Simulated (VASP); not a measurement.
Given:

```
As
1.0
    1.87741     1.08392     3.70434
   -1.87741     1.08392     3.70434
    0.00000    -2.16785     3.70434
As
2
Direct
  0.21578   0.22546   0.22706
  0.78422   0.77454   0.77294
```

Computed with PBE GGA, VASP's PBE PAW potentials (set 64) (plane waves; VASP). Run with 300 eV cut-off, 7×7×7 Γ-centred mesh, Fermi-Dirac smearing of 0.10 eV, potentials As.

**Question.** The ions, cell shape and volume are relaxed. Which structure does the run end with?

**Answer.** 
```
As
1.0
    1.90648     1.10027     3.55793
   -1.91344     1.10153     3.56220
   -0.00239    -2.20904     3.56283
As
2
Cartesian
 -0.00063  -0.00047   2.42408
 -0.00872  -0.00676   8.25888
```
Space group R-3m (166), at a tolerance of 0.03 Å.

**Question.** How do energy and volume change from the first to the last step?

**Answer.** The energy (σ→0) changes by -18.0 meV/atom and the volume by -0.5 %, in 16 ionic steps.

```json
[
 {"step": "1", "E(σ→0) (eV)": "-9.3284", "max force (eV/Å)": "0.712", "pressure (GPa)": "2.93", "volume (Å³)": "45.23"},
 {"step": "2", "E(σ→0) (eV)": "-9.3402", "max force (eV/Å)": "0.339", "pressure (GPa)": "-2.64", "volume (Å³)": "47.99"},
 {"step": "3", "E(σ→0) (eV)": "-9.3573", "max force (eV/Å)": "0.101", "pressure (GPa)": "-0.42", "volume (Å³)": "46.75"},
 {"step": "4", "E(σ→0) (eV)": "-9.3573", "max force (eV/Å)": "0.111", "pressure (GPa)": "-0.36", "volume (Å³)": "46.72"},
 {"step": "5", "E(σ→0) (eV)": "-9.3589", "max force (eV/Å)": "0.070", "pressure (GPa)": "-0.14", "volume (Å³)": "46.42"},
 {"step": "6", "E(σ→0) (eV)": "-9.3598", "max force (eV/Å)": "0.045", "pressure (GPa)": "0.18", "volume (Å³)": "46.01"},
 {"step": "7", "E(σ→0) (eV)": "-9.3608", "max force (eV/Å)": "0.016", "pressure (GPa)": "0.07", "volume (Å³)": "45.92"},
 {"step": "8", "E(σ→0) (eV)": "-9.3616", "max force (eV/Å)": "0.061", "pressure (GPa)": "-0.13", "volume (Å³)": "45.74"},
 {"step": "9", "E(σ→0) (eV)": "-9.3627", "max force (eV/Å)": "0.020", "pressure (GPa)": "-0.02", "volume (Å³)": "45.55"},
 {"step": "10", "E(σ→0) (eV)": "-9.3636", "max force (eV/Å)": "0.040", "pressure (GPa)": "0.13", "volume (Å³)": "45.26"},
 {"step": "11", "E(σ→0) (eV)": "-9.3637", "max force (eV/Å)": "0.058", "pressure (GPa)": "0.18", "volume (Å³)": "45.17"},
 {"step": "12", "E(σ→0) (eV)": "-9.3642", "max force (eV/Å)": "0.033", "pressure (GPa)": "-0.20", "volume (Å³)": "45.20"},
 {"step": "13", "E(σ→0) (eV)": "-9.3642", "max force (eV/Å)": "0.033", "pressure (GPa)": "-0.14", "volume (Å³)": "45.20"},
 {"step": "14", "E(σ→0) (eV)": "-9.3644", "max force (eV/Å)": "0.020", "pressure (GPa)": "-0.02", "volume (Å³)": "45.06"},
 {"step": "15", "E(σ→0) (eV)": "-9.3644", "max force (eV/Å)": "0.014", "pressure (GPa)": "0.05", "volume (Å³)": "44.99"},
 {"step": "16", "E(σ→0) (eV)": "-9.3645", "max force (eV/Å)": "0.008", "pressure (GPa)": "-0.03", "volume (Å³)": "45.02"}
]
```

The structure comes from a computed database's As entry; how it stands against other phases isn't given here. In the starting cell atoms are displaced from their ideal sites. This run relaxes it. The displaced start keeps only inversion symmetry, so R-3m wasn't imposed; only distortions that break inversion or need a larger cell are shut out. The run is one of a series of settings (EDIFFG = -0.01, IBRION = 2, ISIF = 3, NSW = 50 against the base run), some of them coarse on purpose.
